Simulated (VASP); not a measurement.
Given:

```xyz
3
Lattice="1.5032 -2.6036 0.0113 1.5032 2.6036 0.0113 0.0247 0.0000 3.2922" Properties=species:S:1:pos:R:3 pbc="T T T"
Al     1.5032     2.6036     0.0113
B      1.5155     0.8679     1.6574
B      1.5155    -0.8679     1.6574
```

These are PBE GGA, VASP's PBE PAW potentials (set 64) (plane waves; VASP) values and carry that method's errors. Numerical set-up: 600 eV cut-off, 12×12×8 Γ-centred mesh, first-order Methfessel-Paxton smearing of 0.10 eV, potentials Al B.

Problem. Estimate the energy per atom (σ→0), band gap (on the k-mesh) with the smallest direct gap where there is one.

Solution. 
The band gap (on the k-mesh) comes out as none (metal, semimetal or under 0.01 eV). The energy per atom (σ→0) is -5.762 eV/atom.

Only differences to runs with the same potentials and settings are physical.

The compound is AlB2 in the AlB2 type structure. This cell was strained or had an atom moved on purpose. The electron count is odd and the run is not spin-polarised, which forces a metal.
